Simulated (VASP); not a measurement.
# Ni5C2 in VASP: notebook

The runs below take Ni5C2 through single point, with vdW-DF, vdW-DF2, optB88-vdW, optB86b-vdW, rev-vdW-DF2.

All numbers are computed with VASP 6.6.1; they aren't measurements. Logs are shortened: lines on timing, memory, paths and dates and some standing lists are left out, and cuts for length are marked.

## 1. The slab as given

The cell holds a slab with vacuum, 7 atoms: a = 2.492 Å, b = 2.492 Å, c = 23.256 Å, α = 90.00°, β = 90.00°, γ = 120.00°.

The cell was built by a generator and needn't be a form met in nature.

## 2. Single point, vdW-DF, collinear spin, ferromagnetic start

File INCAR:

```
SYSTEM = Ni5C2
PREC = Accurate
ENCUT = 520
EDIFF = 1E-6
ISMEAR = -1
SIGMA = 0.05
LREAL = .False.
LASPH = .True.
NELM = 150
ALGO = Normal
ISIF = 2
LWAVE = .False.
LCHARG = .False.
ISPIN = 2
MAGMOM = 1 1 1 1 1 0 0
LORBIT = 11
LMAXMIX = 4
GGA = RE
LUSE_VDW = .True.
AGGAC = 0.0
NBANDS = 42
```

File KPOINTS:

```
regular mesh
0
Gamma
  12 12 1
  0 0 0
```

File POSCAR:

```
Ni5C2
1.0
    2.4920000000      0.0000000000      0.0000000000
   -1.2460000000      2.1581353062      0.0000000000
    0.0000000000      0.0000000000     23.2560000000
Ni C
5 2
Direct
    0.0000000000      0.0000000000      0.2794977640
    0.3333333333      0.6666666667      0.3669590643
    0.6666666667      0.3333333333      0.4544203646
    0.0000000000      0.0000000000      0.5418816649
    0.3333333333      0.6666666667      0.6293429653
    0.3333333333      0.6666666667      0.7205022360
    0.6666666667      0.3333333333      0.7205022360
```

Potentials or basis: VASP PAW PBE potentials, release 64 (Ni, C).

On the command line:

```
$ cat potpaw_PBE.64/Ni/POTCAR potpaw_PBE.64/C/POTCAR > POTCAR
$ mpirun -np 1 vasp_std > vasp.out
```

OUTCAR:

```text
SYSTEM = Ni5C2
   PREC = Accurate
   ENCUT = 520
   EDIFF = 1E-6
   ISMEAR = -1
   LREAL = .False.
   LASPH = .True.
   NELM = 150
   ISIF = 2
   ISPIN = 2
   LORBIT = 11
   GGA = RE

 ion  position               nearest neighbor table
   1  0.000  0.000  0.279-   2 2.49   2 2.49   2 2.49
   2  0.333  0.667  0.367-   3 2.49   1 2.49   3 2.49   1 2.49   1 2.49   3 2.49
   3  0.667  0.333  0.454-   2 2.49   2 2.49   4 2.49   4 2.49   4 2.49   2 2.49
   4  0.000  0.000  0.542-   3 2.49   3 2.49   3 2.49   5 2.49   5 2.49   5 2.49
   5  0.333  0.667  0.629-   6 2.12   4 2.49   4 2.49   4 2.49   7 2.56   7 2.56   7 2.56
   6  0.333  0.667  0.721-   7 1.44   7 1.44   7 1.44   5 2.12
   7  0.667  0.333  0.721-   6 1.44   6 1.44   6 1.44   5 2.56   5 2.56   5 2.56

  LATTYP: Found a hexagonal cell.
 ALAT       =     2.4920000000
 C/A-ratio  =     9.3322632424

  Lattice vectors:

 A1 = (   2.4920000000,   0.0000000000,   0.0000000000)
 A2 = (  -1.2460000000,   2.1581353062,   0.0000000000)
 A3 = (   0.0000000000,   0.0000000000,  23.2560000000)

Analysis of symmetry for initial positions (statically):
=====================================================================
 Subroutine PRICEL returns:
 Original cell was already a primitive cell.

 Routine SETGRP: Setting up the symmetry group for a
 hexagonal supercell.

 Subroutine GETGRP returns: Found  6 space group operations
 (whereof  6 operations were pure point group operations)
 out of a pool of 24 trial point group operations.

The static configuration has the point symmetry C_3v.

Analysis of symmetry for dynamics (positions and initial velocities):
=====================================================================
 Subroutine PRICEL returns:
 Original cell was already a primitive cell.

 Routine SETGRP: Setting up the symmetry group for a
 hexagonal supercell.

 Subroutine GETGRP returns: Found  6 space group operations
 (whereof  6 operations were pure point group operations)
 out of a pool of 24 trial point group operations.

The dynamic configuration has the point symmetry C_3v.

Analysis of structural, dynamic, and magnetic symmetry:
=====================================================================
 Subroutine PRICEL returns:
 Original cell was already a primitive cell.

 Routine SETGRP: Setting up the symmetry group for a
 hexagonal supercell.

 Subroutine GETGRP returns: Found  6 space group operations
 (whereof  6 operations were pure point group operations)
 out of a pool of 24 trial point group operations.

The overall configuration has the point symmetry C_3v.

 Subroutine INISYM returns: Found  6 space group operations
 (whereof  6 operations are pure point group operations),
 and found     1 'primitive' translations

----------------------------------------------------------------------------------------

                                     Primitive cell

  volume of cell :     125.0725

  direct lattice vectors                    reciprocal lattice vectors
     2.492000000  0.000000000  0.000000000     0.401284109  0.231681488  0.000000000
    -1.246000000  2.158135306  0.000000000     0.000000000  0.463362977  0.000000000
     0.000000000  0.000000000 23.256000000     0.000000000  0.000000000  0.042999656

  length of vectors
     2.492000000  2.492000000 23.256000000     0.463362977  0.463362977  0.042999656

  position of ions in fractional coordinates (direct lattice)
     0.000000000  0.000000000  0.279497764
     0.333333333  0.666666667  0.366959064
     0.666666667  0.333333333  0.454420365
     0.000000000  0.000000000  0.541881665
     0.333333333  0.666666667  0.629342965
     0.333333333  0.666666667  0.720502236
     0.666666667  0.333333333  0.720502236

  ion indices of the primitive-cell ions
   primitive index   ion index
                 1           1
                 2           2
                 3           3
                 4           4
                 5           5
                 6           6
                 7           7

[... 26 lines left out ...]
 Following reciprocal coordinates:
            Coordinates               Weight
  0.000000  0.000000  0.000000      1.000000
  0.083333 -0.000000  0.000000      6.000000
  0.166667  0.000000  0.000000      6.000000
  0.250000 -0.000000  0.000000      6.000000
  0.333333  0.000000  0.000000      6.000000
  0.416667 -0.000000  0.000000      6.000000
[... 11 lines left out ...]
  0.333333  0.250000  0.000000     12.000000
  0.333333  0.333333  0.000000      2.000000
   k-points           NKPTS =     19   k-points in BZ     NKDIM =     19   number of bands    NBANDS=     42
   number of dos      NEDOS =    301   number of ions     NIONS =      7
   total plane-waves  NPLWV =  72000
   dimension x,y,z NGX =    20 NGY =   20 NGZ =  180
   dimension x,y,z NGXF=    40 NGYF=   40 NGZF=  360
   ions per type =               5   2
   NGX,Y,Z   is equivalent  to a cutoff of  13.34, 13.34, 12.87 a.u.
   NGXF,Y,Z  is equivalent  to a cutoff of  26.68, 26.68, 25.73 a.u.
 SYSTEM =  Ni5C2
   PREC   = accura    normal or accurate (medium, high low for compatibility)
   ISTART =      0    job   : 0-new  1-cont  2-samecut
   ICHARG =      2    charge: 1-file 2-atom 10-const
   ISPIN  =      2    spin polarized calculation?
   LNONCOLLINEAR =      F non collinear calculations
   LSORBIT =      F    spin-orbit coupling
   LASPH  =      T    aspherical Exc in radial PAW
   ENCUT  =  520.0 eV  38.22 Ry    6.18 a.u.   4.63  4.63 43.24*2*pi/ulx,y,z
   NELM   =    150;   NELMIN=  2; NELMDL= -5     # of ELM steps
   EDIFF  = 0.1E-05   stopping-criterion for ELM
   LREAL  =      F    real-space projection
[... 7 lines left out ...]
   TEBEG  =    0.0;   TEEND  =   0.0 temperature during run
   PSTRESS=    0.0 pullay stress
   NELECT =      58.0000    total number of electrons
   NUPDOWN=      -1.0000    fix difference up-down
   EMIN   =  10.00;   EMAX   =-10.00  energy-range for DOS
   EFERMI =   0.00;   METHOD = LEGACY
   ISMEAR =    -1;   SIGMA  =   0.05  broadening in eV -4-tet -1-fermi 0-gaus
   EFERMI_NEDOS =   21; number of points for ismear=-14 and -15
   IALGO  =     38    algorithm
   IMIX   =      4    mixing-type and parameters
     AMIX     =   0.40;   BMIX     =  1.00
     AMIX_MAG =   1.60;   BMIX_MAG =  1.00
  volume/ion in A,a.u.               =      17.87       120.58
  Fermi-wavevector in a.u.,A,eV,Ry     =   1.267156  2.394579 21.846679  1.605686
  Thomas-Fermi vector in A             =   2.400319
   LORBIT       =     11    0 simple, 1 ext, 2 COOP (PROOUT), +10 PAW based schemes
   GGA     = RE    functional components
   LHFCALC =     F    Hartree Fock is set to
   AEXX    =    0.0000 exact exchange contribution
   IVDW_NL    =     1    kernel type
   BPARAM     = 6.3000
   IVDW    =     0    specifies the selected vdW correction
   LEPSILON=     F    determine dielectric tensor
   LRPA    =     F    only Hartree local field effects (RPA)
 spin polarized calculation
  energy-cutoff  :      520.00
  volume of cell :      125.07
 maximum number of plane-waves:      3407
 NGX is ok and might be reduce to    20
   NGX =  9   NGY =  9   NGZ = 87

 number of electron      58.0000002 magnetization       2.9351156

 Free energy of the ion-electron system (eV)
  ---------------------------------------------------
  ext. energy  EPLUGINS =         0.00000000
  ---------------------------------------------------
  free energy    TOTEN  =       -23.28800465 eV

  energy without entropy =      -23.20637663  energy(sigma->0) =      -23.24719064

 E-fermi :   3.0202     XC(G=0):  -7.8941

 val. band max:        3.0172463817   @ k =   0.2500   0.0833   0.0000
 cond. band min:       3.0261573465   @ k =   0.3333   0.0833   0.0000
 fundamental gap:      0.0089109648
 Fermi energy:         3.0202353480

 spin component 1

 k-point     1 :       0.0000    0.0000    0.0000
  band No.  band energies     occupation
      1     -17.4909      1.00000
      2      -6.5930      1.00000
      3      -5.3962      1.00000
      4      -4.3576      1.00000
      5      -3.0185      1.00000
      6      -1.9853      1.00000
[... 825 lines left out ...]
     40      11.4015      0.00000
     41      12.2796      0.00000
 Fermi energy:         3.0202353480

 spin component 2

 k-point     1 :       0.0000    0.0000    0.0000
  band No.  band energies     occupation
      1     -17.4781      1.00000
      2      -6.5906      1.00000
      3      -5.4456      1.00000
      4      -4.3979      1.00000
      5      -3.0136      1.00000
      6      -1.8057      1.00000
[... 825 lines left out ...]
     40      11.5415      0.00000
     41      12.4428      0.00000
 [bands above 41 left out]

------------------------ aborting loop because EDIFF is reached ----------------------------------------

  FORCE on cell =-STRESS in cart. coord.  units (eV):
  Direction    XX          YY          ZZ          XY          YZ          ZX
  --------------------------------------------------------------------------------------
  -------------------------------------------------------------------------------------
  Total        3.0059039      3.0059039      2.5562570     -0.0000000      0.0000000      0.0000000
  in kB       38.5056052     38.5056052     32.7456315     -0.0000000      0.0000000      0.0000000
  external PRESSURE =      36.5856139 kB  Pullay stress =       0.0000000 kB

 VOLUME and BASIS-vectors are now :
 -----------------------------------------------------------------------------
  energy-cutoff  :      520.00
  volume of cell :      125.07
      direct lattice vectors                 reciprocal lattice vectors
     2.492000000  0.000000000  0.000000000     0.401284109  0.231681488  0.000000000
    -1.246000000  2.158135306  0.000000000     0.000000000  0.463362977  0.000000000
     0.000000000  0.000000000 23.256000000     0.000000000  0.000000000  0.042999656

 POSITION                                       TOTAL-FORCE (eV/Angst)
 -----------------------------------------------------------------------------------
      0.00000      0.00000      6.50000         0.000000     -0.000000     -0.131445
     -0.00000      1.43876      8.53400         0.000000      0.000000     -0.097676
      1.24600      0.71938     10.56800        -0.000000     -0.000000      0.016648
      0.00000      0.00000     12.60200         0.000000     -0.000000     -0.025037
     -0.00000      1.43876     14.63600         0.000000      0.000000     -0.213640
     -0.00000      1.43876     16.75600        -0.000000     -0.000000      0.226587
      1.24600      0.71938     16.75600         0.000000     -0.000000      0.224563
 -----------------------------------------------------------------------------------
    total drift:                                0.000001     -0.000001     -0.001325

  FREE ENERGIE OF THE ION-ELECTRON SYSTEM (eV)
  ---------------------------------------------------
  free  energy   TOTEN  =       -23.2880046486 eV

  energy  without entropy=      -23.2063766321  energy(sigma->0) =      -23.24719064

Total vdW correction in eV:     10.4078507

 total charge

# of ion       s       p       d       tot
------------------------------------------
    1        0.485   0.365   8.337   9.187
    2        0.490   0.478   8.347   9.314
    3        0.495   0.481   8.346   9.322
    4        0.492   0.484   8.343   9.320
    5        0.463   0.458   8.425   9.345
    6        0.855   1.799   0.000   2.654
    7        0.860   1.761   0.000   2.622
--------------------------------------------------
tot          4.139   5.826  41.799  51.764

 magnetization (x)

# of ion       s       p       d       tot
------------------------------------------
    1       -0.007  -0.023   0.660   0.630
    2       -0.008  -0.026   0.684   0.650
    3       -0.006  -0.025   0.646   0.615
    4       -0.007  -0.021   0.608   0.581
    5       -0.006  -0.021   0.526   0.499
    6       -0.002  -0.019   0.000  -0.020
    7        0.003   0.031   0.000   0.033
--------------------------------------------------
tot         -0.034  -0.103   3.125   2.989
```

It took 13 min on 1 thread of Intel Xeon Platinum 8488C (Sapphire Rapids), shared host; peak memory 0.76 GiB.

Results:

| Property | Result |
| --- | --- |
| Free energy | -23.2880 eV |
| Largest force | 0.227 eV/Å |
| Band gap on the k mesh | none (metal or under the smearing width) |
| Net moment | 2.94 μB per cell |
| Site moments | Ni +0.63, +0.65, +0.61, +0.58, +0.50; C -0.02, +0.03 μB |
| Valence electrons inside the program's atomic spheres | Ni 9.19, 9.31, 9.32, 9.35; C 2.65, 2.62 |

Forces on the atoms (eV/Å):
```
Ni   0.000  0.000 -0.131
Ni   0.000  0.000 -0.098
Ni   0.000  0.000  0.017
Ni   0.000  0.000 -0.025
Ni   0.000  0.000 -0.214
C    0.000  0.000  0.227
C    0.000  0.000  0.225
```

Levels at points of the mesh, in eV from the Fermi level:
Spin up:
| k point | band 28 | band 29 | band 30 | band 31 | band 32 | band 33 |
| --- | --- | --- | --- | --- | --- | --- |
| (0.00, 0.00, 0.00) | -1.04 | -1.04 | -0.75 | -0.75 | -0.60 | -0.60 |
| (0.50, 0.00, 0.00) | -0.42 | -0.35 | 0.02 | 1.07 | 1.96 | 2.49 |
Spin down:
| k point | band 24 | band 25 | band 26 | band 27 | band 28 | band 29 |
| --- | --- | --- | --- | --- | --- | --- |
| (0.00, 0.00, 0.00) | -0.76 | -0.76 | -0.69 | -0.69 | -0.47 | -0.47 |
| (0.50, 0.00, 0.00) | 0.09 | 0.14 | 0.18 | 0.23 | 0.32 | 0.38 |

Caveat: the PAW data sets were made with another functional, which shifts forces and pressure a little.

## 3. Single point, vdW-DF2, collinear spin, ferromagnetic start

INCAR: that of step 2 with these lines changed.

```diff
@@ -17,5 +17,6 @@
 LMAXMIX = 4
-GGA = RE
+GGA = ML
 LUSE_VDW = .True.
 AGGAC = 0.0
+ZAB_VDW = -1.8867
 NBANDS = 42
```

KPOINTS is that of step 2.

POSCAR is that of step 2.

Potentials or basis: VASP PAW PBE potentials, release 64 (Ni, C).

On the command line:

```
$ cat potpaw_PBE.64/Ni/POTCAR potpaw_PBE.64/C/POTCAR > POTCAR
$ mpirun -np 1 vasp_std > vasp.out
```

It took 14 min on 1 thread of Intel Xeon Platinum 8488C (Sapphire Rapids), shared host; peak memory 0.76 GiB.

The run converged. Its results:

```
Free energy                                           : -24.3325 eV
Largest force                                         : 0.456 eV/Å
Band gap on the k mesh                                : none (metal or under the smearing width)
Net moment                                            : 2.71 μB per cell
Site moments                                          : Ni +0.59, +0.61, +0.57, +0.52, +0.47; C -0.02, +0.04 μB
Valence electrons inside the program's atomic spheres : Ni 9.21, 9.34, 9.35, 9.37; C 2.66, 2.63
```

Forces in eV/Å, atoms in the order of the input:
```
Ni   0.000  0.000 -0.317
Ni   0.000  0.000 -0.097
Ni   0.000  0.000  0.022
Ni   0.000  0.000 -0.041
Ni   0.000  0.000 -0.331
C    0.000  0.000  0.308
C    0.000  0.000  0.456
```

Levels at points of the mesh, in eV from the Fermi level:
Spin up:
```csv
k point,band 27,band 28,band 29,band 30,band 31,band 32,band 33,band 34
"(0.00, 0.00, 0.00)",-1.16,-0.98,-0.98,-0.69,-0.69,-0.53,-0.53,-0.03
"(0.50, 0.00, 0.00)",-0.41,-0.36,-0.28,0.11,1.16,2.04,2.57,2.80
```
Spin down:
| k point | band 23 | band 24 | band 25 | band 26 | band 27 | band 28 | band 29 | band 30 | band 31 | band 32 |
| --- | --- | --- | --- | --- | --- | --- | --- | --- | --- | --- |
| (0.00, 0.00, 0.00) | -1.32 | -0.79 | -0.79 | -0.72 | -0.72 | -0.49 | -0.49 | -0.16 | -0.16 | 0.02 |
| (0.50, 0.00, 0.00) | -0.07 | 0.12 | 0.12 | 0.16 | 0.22 | 0.30 | 0.39 | 0.41 | 1.35 | 2.27 |

Caveat: the PAW data sets were made with another functional, which shifts forces and pressure a little.

(Part 1 of 3 ends here.)
